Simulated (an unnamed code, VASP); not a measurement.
# Cross-check of SnS (puckered SnS, 1 layer) between VASP and the unnamed code

Wanted: the spread between two codes on one cell, functional and k mesh. Of the first pair: The structure shown is the start of the unnamed-code relaxation below; VASP solves that cell, so the two are compared at the walk's first step.

Main program and level: unnamed code; plane waves, with VASP 6.6.1 beside it; PBE.

### 1. The structure

The cell holds 4 atoms: 2 Sn and 2 S. Cell: a = 4.300 Å, b = 4.080 Å, c = 19.638 Å, α = 90.0°, β = 90.0°, γ = 90.0°. Vacuum lies along c.

### 2. The unnamed code: relaxation, PBE

The unnamed code runs on its default PAW (the set named soft_2) files.

The two programs are compared at the cell with which this relaxation starts, whose forces are those of its first step.

input.yaml

```yaml
crystal:
  lattice:
    - [4.3, 0.0, 0.0]
    - [0.0, 4.08, 0.0]
    - [0.0, 0.0, 19.6376]
  atoms:
    - { symbol: Sn, position: [0.06, 0.0, 0.4328431173] }
    - { symbol: S, position: [0.44, 0.5, 0.4379353893] }
    - { symbol: S, position: [0.94, 0.0, 0.5620646107] }
    - { symbol: Sn, position: [0.56, 0.5, 0.5671568827] }
kpoints:
  mp_grid: { grid: [8, 8, 1] }
hamiltonian:
  xc: pbe
scf:
  occupations: { method: fermi_dirac, width: 0.05 }
  convergence: { dr2_threshold: 1.0e-08 }
efield:
  axis: 3
  dipole_correction: true
  ramp_position: 0.97
  ramp_width: 0.04
relax:
  f_tol: 0.01
  cell: { fix: [c, alpha, beta] }
output:
  write_potential: true
  write_density: true
  volumetric_format: npy
```

The run is started by

```console
> dft run input.yaml --threads 4 --pin off --max-ram 8192MiB --backend cpu --events-out ev --progress --plain --runs-dir out
```

Numbers of over 12 decimals in the logs are rounded to 6 here.

Output:

```text
Warning: relax.cell: scf.convergence.dr2_threshold = 1e-8 eV is looser than the 4e-10 eV advised for a relaxation that steers and ends on the stress (1e-10 eV for each atom of the cell: 4). What an SCF threshold leaves in a stress goes as its square root, and in the free energy as the threshold itself, and one threshold admits the most on a small cell: [figures from the program's tests cut] Set scf.convergence.dr2_threshold to 4e-10 eV or tighter. The threshold is an SCF's pass mark: one that does not reach it within its budget of iterations ends unconverged, or closes short of it on a stop that the run arms, and scf.convergence.dr2_threshold's page says what that costs each kind of run
Engine: dft, aarch64-unknown-linux-gnu
Pseudopotentials: kind: paw
Pseudopotential: Sn, paw, valence charge 14, recommended cutoff 420 eV (normal), Sn.paw
Pseudopotential: S, paw, valence charge 6, recommended cutoff 420 eV (normal), S.paw
Functional definition: PBE
  parameter kappa = 0.804
  parameter beta = 0.066725
  exchange = pbe_x(kappa = kappa, mu = beta*pi^2/3)
  correlation = pbe_c(beta = beta)
Crystal: 4 atoms, lattice volume = 344.522 Å³
Basis set: ecut = 420 eV, 6735 PW (Γ), exchange–correlation on 60×60×270 points (8 copies of the dense FFT grid, shifted against one another)
Bands: 24, of which v1, the nominal top of the filled ones, is band 20 counted from 1 (19 counted from 0)
Symmetry: 2 space group operations
k-points: 25 of 64 (time reversal used)
Non-local potential: Sn, projectors of the file, l = 0: 2, l = 1: 2, l = 2: 2, l = 3: 2
Non-local potential: S, projectors of the file, l = 0: 2, l = 1: 2, l = 2: 2
PAW form: soft (Blöchl's): semilocal exchange-correlation on the pseudo side does not see the compensation charge
PAW one-centre angular grid: Sn, 590 points (default); XC on 64 Gauss nodes
PAW one-centre angular grid: S, 110 points (default); XC on 64 Gauss nodes
Initial density: superposition of atomic densities (neutral atoms: chi_scale 0, normalization atom), corrected by the library's trained network
Initial wavefunctions: pseudopotential atomic-orbital guess
Functional: x = pbe(κ = 0.804, μ = 0.219515), c = pbe(β = 0.066725)
SCF iter   1: F=—  HF=-13854.040664 eV  |F-HF|=—  |Δ(HF+E_count)|=         —  Δρ=1.22e-3  dr2=9.19e-3  ethr=1.77e-3  p=-0.000 e·Å  D=-3.00e-5 V/Å  ΔV_dip=0.00 eV  dr2_dipole=4.72e-10  V_vac-E_F(+/−)=4.05/4.05 eV  ⟨swp⟩=7.6  Hψ=3172  notcnv=0
efield: sawtooth ramp at fractional position 0.9700 (set: `efield.ramp_position`, or a place that a band, a saddle search or an elastic batch's reference lends), width 0.0400; the density the first Hamiltonian is built on has a dipole p = -0.000 e·Å; the dipole correction subtracts the counter field D = -3.00e-5 V/Å, which shifts the + side's vacuum level by +0.00 eV against the − side's; the planar-averaged density in the ramp window peaks in size at 4.1e-6 e/Å³
preconditioner: auto → Resta (q_TF=auto, 1.906 Å⁻¹)  ε∞=1.6  [insulator: Δε(μ)=1.508 eV  Ē_g=16.168 eV  σ=0.050 eV  W_gap=1.00  n_scr=38 (ndim 8)  ℏωp=12.7 eV  f_vac=0.657  D(μ)=0.00/eV (n_scr^D=0)  ε∞_Penn≈1.6  vacuum switching on, ρ_ref=1.9e-2 e/Å³]
SCF iter   2: F=—  HF=-13854.039494 eV  |F-HF|=—  |Δ(HF+E_count)|=   1.17e-3  Δρ=5.72e-4  dr2=1.65e-3  ethr=2.30e-5  p=-0.000 e·Å  D=-1.76e-5 V/Å  ΔV_dip=0.00 eV  dr2_dipole=3.40e-9  V_vac-E_F(+/−)=4.03/4.03 eV  ⟨swp⟩=2.0  Hψ=1394  notcnv=0
SCF iter   3: F=—  HF=-13854.039440 eV  |F-HF|=—  |Δ(HF+E_count)|=   5.35e-5  Δρ=2.53e-4  dr2=2.60e-4  ethr=4.13e-6  p=0.000 e·Å  D=4.03e-6 V/Å  ΔV_dip=-0.00 eV  dr2_dipole=5.32e-9  V_vac-E_F(+/−)=3.99/3.99 eV  ⟨swp⟩=3.0  Hψ=1108  notcnv=0
SCF iter   4: F=—  HF=-13854.039595 eV  |F-HF|=—  |Δ(HF+E_count)|=   1.55e-4  Δρ=6.81e-5  dr2=2.24e-5  ethr=6.49e-7  p=-0.000 e·Å  D=-2.69e-5 V/Å  ΔV_dip=0.00 eV  dr2_dipole=4.68e-8  V_vac-E_F(+/−)=3.98/3.98 eV  ⟨swp⟩=3.0  Hψ=1108  notcnv=0
SCF iter   5: F=—  HF=-13854.039753 eV  |F-HF|=—  |Δ(HF+E_count)|=   1.58e-4  Δρ=2.68e-5  dr2=3.17e-6  ethr=5.61e-8  p=0.000 e·Å  D=4.88e-5 V/Å  ΔV_dip=-0.00 eV  dr2_dipole=1.60e-7  V_vac-E_F(+/−)=3.98/3.98 eV  ⟨swp⟩=3.0  Hψ=1155  notcnv=0
SCF iter   6: F=—  HF=-13854.039789 eV  |F-HF|=—  |Δ(HF+E_count)|=   3.53e-5  Δρ=1.50e-5  dr2=5.88e-6  ethr=7.92e-9  p=-0.000 e·Å  D=-1.63e-4 V/Å  ΔV_dip=0.00 eV  dr2_dipole=1.75e-6  V_vac-E_F(+/−)=3.98/3.98 eV  ⟨swp⟩=2.4  Hψ=1089  notcnv=0
SCF iter   7: F=—  HF=-13854.039788 eV  |F-HF|=—  |Δ(HF+E_count)|=   7.55e-7  Δρ=5.37e-6  dr2=3.07e-7  ethr=7.92e-9  p=0.000 e·Å  D=3.38e-5 V/Å  ΔV_dip=-0.00 eV  dr2_dipole=7.38e-8  V_vac-E_F(+/−)=3.98/3.98 eV  ⟨swp⟩=2.0  Hψ=735  notcnv=0
[...]
SCF 5 converged in 7 iterations: F = -13854.196757 eV  dr2 = 2.85e-9
relax step   5: F+E_penalty+E_count = -13854.19675670 eV  Δ(F+E_penalty+E_count) = -1.823e-4 eV  max|allowed force component| = 1.973e-3 eV/Å  Δτ_max = 0.0051 Å  P = -0.003 GPa  Ω = 346.181 Å³  energy of the carried Pulay correction = -9.406e-5 eV  fix = [c, alpha, beta]  reactions: c +0.001 GPa; beta -0.000 GPa/rad  (7 SCF iters, accepted)
Initial wavefunctions: pseudopotential atomic-orbital guess (no wavefunctions were taken with the density)
iter 1 solved again at ethr=6.47e-7 eV; its pass at ethr=3.10e-3 eV (dr2=2.59e-4 eV) is discarded
SCF iter   1: F=—  HF=-13854.196772 eV  |F-HF|=—  |Δ(HF+E_count)|=         —  Δρ=3.64e-6  dr2=1.23e-8  ethr=6.47e-7  p=-0.000 e·Å  D=-3.32e-6 V/Å  ΔV_dip=0.00 eV  dr2_dipole=6.47e-10  V_vac-E_F(+/−)=3.89/3.89 eV  ⟨swp⟩=3.8  Hψ=5067  notcnv=0
efield: sawtooth ramp at fractional position 0.9700 (set: `efield.ramp_position`, or a place that a band, a saddle search or an elastic batch's reference lends), width 0.0400; the density the first Hamiltonian is built on has a dipole p = -0.000 e·Å; the dipole correction subtracts the counter field D = -3.32e-6 V/Å, which shifts the + side's vacuum level by +0.00 eV against the − side's; the planar-averaged density in the ramp window peaks in size at 2.4e-8 e/Å³
eigensolver tolerance schedule: the retry pair's looser diagonalisation over-reported the residual by 21102.56 of it (diagonalisation noise at an unbounded share of the residual, at the tolerance the schedule requests for it); recorded, not acted on — ethr = c·dr2/N_el stays at c = 1.0e-1
preconditioner: auto → Resta (q_TF=auto, 1.904 Å⁻¹)  ε∞=1.6  [insulator: Δε(μ)=1.567 eV  Ē_g=15.991 eV  σ=0.050 eV  W_gap=1.00  n_scr=38 (ndim 8)  ℏωp=12.6 eV  f_vac=0.654  D(μ)=0.00/eV (n_scr^D=0)  ε∞_Penn≈1.6  vacuum switching on, ρ_ref=1.9e-2 e/Å³]
SCF iter   2: F=—  HF=-13854.196833 eV  |F-HF|=—  |Δ(HF+E_count)|=   6.07e-5  Δρ=1.78e-6  dr2=8.20e-9  ethr=2.50e-11  p=0.000 e·Å  D=5.02e-6 V/Å  ΔV_dip=-0.00 eV  dr2_dipole=1.73e-9  V_vac-E_F(+/−)=3.89/3.89 eV  ⟨swp⟩=9.4  Hψ=5450  notcnv=0
SCF iter   3: F=-13854.196833 eV  HF=-13854.196833 eV  |F-HF|=4.00e-7  |Δ(HF+E_count)|=   3.14e-7  Δρ=1.18e-6  dr2=5.01e-9  ethr=2.05e-11  p=-0.000 e·Å  D=-4.64e-6 V/Å  ΔV_dip=0.00 eV  dr2_dipole=1.32e-9  V_vac-E_F(+/−)=3.89/3.89 eV  ⟨swp⟩=7.1  Hψ=3766  notcnv=0
SCF 6 converged in 3 iterations: F = -13854.196833 eV  dr2 = 5.01e-9
relax step   6: F+E_penalty+E_count = -13854.19683342 eV  Δ(F+E_penalty+E_count) = -7.672e-5 eV  max|allowed force component| = 1.971e-3 eV/Å  Δτ_max = 0.0000 Å  P = -0.004 GPa  Ω = 346.181 Å³  fix = [c, alpha, beta]  reactions: c +0.000 GPa; beta -0.000 GPa/rad  stress off target by 8.01e-3 GPa on what of the cell is left free  SCF on the basis re-selected at this cell (its energy is not comparable with the rows above)  (3 SCF iters)
basis re-selected at this cell: Δ(F+E_penalty+E_count) = -7.672e-5 eV, ΔP = -0.001 GPa vs the last step (what re-selecting the basis moved, of the pressure what is left beyond the Pulay correction that the steps carried, after the strain that the cell walked since its last selection, with what the two solves' SCF thresholds leave and, on support functions, any second-order correction that the steps lacked; it is no m [...]
WARN: The input density's exchange-correlation potential varies sharply where the density is thin. Do not read a vacuum level from v_tot or v_xc, or from such a field of the output density. On a cell that repeats whose density bears no net charge and no dipole along the vacuum's axis use v_es (v_loc + v_h of the components); under efield.dipole_correction with no amplitude use v_es + v_field, which holds any external [...]
SCF converged after 3 iterations
Free energy (F): -13854.196833 eV
Harris-Foulkes:  -13854.196833 eV  (|F-HF|=4.00e-7)
Internal energy: -13854.196833 eV  (E = F + TS)
E sigma→0 (E₀):  -13854.196833 eV
Entropy (-TS):   -0.000000 eV (-0.000 meV/atom)
Fermi energy:    -0.363254 eV
Dipole field:    D = 0.000032 V/Å  (p = 0.000062 e·Å, saw-weighted, corrected)
Work function:   Φ+ = 3.8880 eV   Φ− = 3.8886 eV
Levels:          The Fermi level and band energies are counted from a zero that moves with the ramp; work functions are not
--- Per-component energies (eV) ---
  E_band       = -562.477973
  E_kinetic    = 582.031405
  E_local      = -17257.751934  (includes V_loc(G=0)·N_el)
  E_nonlocal   = -8.477230
  E_hartree    = 8599.183525
  E_xc         = -959.455098
  E_vxc        = -366.129323  (∫ρ·V_xc dr)
  E_paw        = -9467.153015  (= ΣΔE_a)
  E_vpaw       = -710.516966  (= ΣTr[D̂ρ^β])
  E_aug_tail   = 0.000003  (compensation charges beyond the density's cutoff)
  E_efield     = 0.000000  (sawtooth field / dipole correction)
  E_vefield    = -0.000255  (∫n·V_field dr)
  E_ewald      = 4657.425510
  E_smearing   = -0.000000  (= −TS)
  E_closure    = -0.000000  (closes the sum)
  Σ components = -13854.196833   (vs F -13854.196833, Δ=0.00e0)
--- Forces (eV/Å), atoms counted from 1 ---
  atom   1  Sn    -0.00195818     0.00000000     0.00008338
  atom   2  S      0.00195934     0.00000000    -0.00055203
  atom   3  S      0.00197293     0.00000000     0.00045891
  atom   4  Sn    -0.00196480     0.00000000    -0.00000320
  max |Σ_I F_I| component: 1.29e-5 eV/Å
--- Stress (GPa, compression-positive) ---
       -0.008014       0.000000       0.000004
        0.000000      -0.003048       0.000000
        0.000004       0.000000       0.000383
  P = ⅓ Tr σ = -0.0036 GPa (-0.036 kbar)
--- Band table (eV; the first three rows and the last of 25) ---
  k-point 0: bands = [... 16 lower, -4.0751, -2.8174, -2.7849, -1.2782, 0.6024, 2.2521, 2.6602, 2.9418]
  k-point 1: bands = [... 16 lower, -3.9373, -2.8195, -2.4677, -1.3610, 0.7269, 2.3799, 2.5317, 2.6761]
  k-point 2: bands = [... 16 lower, -3.6032, -2.7423, -1.9141, -1.6066, 1.0961, 1.2353, 2.1720, 2.4974]
  k-point 24: bands = [... 16 lower, -4.3062, -4.3061, -2.5612, -2.5612, 2.4931, 2.4931, 3.3581, 3.3581]
--- Relaxed structure (5 steps of the walk, 5 accepted, 1 SCFs on fresh bases) ---
  F+E_penalty+E_count = -13854.19683342 eV   max|allowed force component| = 1.971e-3 eV/Å   (the final SCF, on the basis selected at the relaxed cell)
  cell:  # Å, volume = 346.1813 Å³
    - [4.330659, 0, 0]
    - [0, 4.070626, 0]
    - [0, 0, 19.6376]
  atoms:
    - { symbol: Sn, position: [0.042020, 3.005523408925505e-18, 0.427219] }
    - { symbol: S, position: [0.457979, 0.5, 0.442067] }
    - { symbol: S, position: [0.957980, 2.207840191296895e-18, 0.557933] }
    - { symbol: Sn, position: [0.542021, 0.5, 0.572781] }
```

Run time: 33 s. Hardware: 4 threads of Arm Neoverse V1, shared host; peak memory 0.67 GiB.

Reading the cycles: dr2 is the Hartree energy of the density residual (eV), the measure of convergence; HF is the Harris–Foulkes estimate of the energy, which meets the free energy F at convergence.

### 3. VASP: single point, PBE, start cell, pair 1

The same cell, functional, mesh and smearing now go to VASP, with its own data sets.

Lines of VASP's logs that name or quote its potential files are left out.

INCAR

```
SYSTEM = SnS
PREC = Accurate
ENCUT = 400
EDIFF = 1E-06
NELM = 120
ISMEAR = -1
SIGMA = 0.05
LREAL = .FALSE.
ALGO = Normal
GGA = PE
NBANDS = 26
LORBIT = 11
LWAVE = .FALSE.
LCHARG = .FALSE.
ISIF = 2
LDIPOL = .TRUE.
IDIPOL = 3
DIPOL = 0.5 0.5 0.5
LVHAR = .TRUE.
LASPH = .TRUE.
GGA_COMPAT = .FALSE.
EFERMI = MIDGAP
NELMDL = -8
```

POSCAR

```
SnS
1.0
    4.3000000000      0.0000000000      0.0000000000
    0.0000000000      4.0800000000      0.0000000000
    0.0000000000      0.0000000000     19.6376000000
Sn S
2 2
Direct
    0.0600000000      0.0000000000      0.4328431173
    0.5600000000      0.5000000000      0.5671568827
    0.4400000000      0.5000000000      0.4379353893
    0.9400000000      0.0000000000      0.5620646107
```

KPOINTS

```
Automatic mesh
0
Gamma
8 8 1
0 0 0
```

The projector-augmented-wave data sets are Sn_d and S (PBE family, release 64).

The run is started by

```console
> mpirun -np 1 vasp_std
```

Output:

```text
[banner, memory and clock lines left out]
running    1 mpi-ranks, on    1 nodes
 distrk:  each k-point on    1 cores,    1 groups
 distr:  one band on    1 cores,    1 groups

 POSCAR found type information on POSCAR SnS
 POSCAR found :  2 types and       4 ions
 LDA part: xc-table for (Slater+PW92), standard interpolation
 POSCAR, INCAR and KPOINTS ok, starting setup
 FFT: planning ... GRIDC
 FFT: planning ... GRID_SOFT
 FFT: planning ... GRID
 WAVECAR not read
 entering main loop
       N       E                     dE             d eps       ncg     rms          rms(c)
DAV:   1     0.286336282930E+03    0.28634E+03   -0.16310E+04  1516   0.112E+03
DAV:   2     0.170983723712E+02   -0.26924E+03   -0.26478E+03  1548   0.280E+02
DAV:   3    -0.169047861760E+02   -0.34003E+02   -0.33776E+02  1618   0.119E+02
DAV:   4    -0.181229241220E+02   -0.12181E+01   -0.12132E+01  1558   0.266E+01
DAV:   5    -0.181662836791E+02   -0.43360E-01   -0.43318E-01  1862   0.476E+00
DAV:   6    -0.181678752167E+02   -0.15915E-02   -0.15915E-02  1902   0.777E-01
DAV:   7    -0.181678939097E+02   -0.18693E-04   -0.18693E-04  1984   0.926E-02
DAV:   8    -0.181678944469E+02   -0.53717E-06   -0.53700E-06  1732   0.147E-02    0.883E+00
DAV:   9    -0.174140605880E+02    0.75383E+00   -0.19995E+00  1766   0.761E+00    0.602E+00
DAV:  10    -0.174082846603E+02    0.57759E-02   -0.60025E-01  1624   0.326E+00    0.182E+00
DAV:  11    -0.173935918255E+02    0.14693E-01   -0.98741E-02  1788   0.185E+00    0.405E-01
DAV:  12    -0.173911383892E+02    0.24534E-02   -0.12114E-02  1664   0.626E-01    0.136E-01
DAV:  13    -0.173907033684E+02    0.43502E-03   -0.82450E-04  1744   0.161E-01    0.718E-02
DAV:  14    -0.173901562909E+02    0.54708E-03   -0.75642E-04  1844   0.102E-01    0.387E-02
[...]
DAV:  19    -0.173908624140E+02   -0.44420E-04   -0.46711E-06  1354   0.844E-03    0.357E-03
DAV:  20    -0.173909050420E+02   -0.42628E-04   -0.78525E-06  1318   0.785E-03    0.336E-03
DAV:  21    -0.173909303991E+02   -0.25357E-04   -0.79572E-07  1198   0.314E-03    0.225E-03
DAV:  22    -0.173909649828E+02   -0.34584E-04   -0.24996E-06  1266   0.360E-03    0.141E-03
DAV:  23    -0.173909745915E+02   -0.96086E-05   -0.43399E-07  1208   0.200E-03    0.791E-04
DAV:  24    -0.173909785723E+02   -0.39809E-05   -0.18786E-07  1126   0.113E-03    0.170E-04
DAV:  25    -0.173909796363E+02   -0.10639E-05   -0.41125E-08  1160   0.579E-04    0.172E-04
DAV:  26    -0.173909798369E+02   -0.20059E-06   -0.49069E-09   972   0.292E-04
   1 F= -.17390980E+02 E0= -.17390980E+02  d E =-.295999E-07
```

[end of part 1 of 2]

[Lines on the potential files, build, host, timing and source positions are cut from VASP's logs without a mark.]

[Logs are printed without paths, hosts, clocks, repeated set-up lines and the standing remarks that a program may print on its own settings, such as how far it seeks lower states.]

[Hosts, paths, dates, database ids (printed as entryN), source tags and the programs' standing remarks are cut or masked in the printed files.]

[VASP runs that did not converge can be left out without a line of their own.]
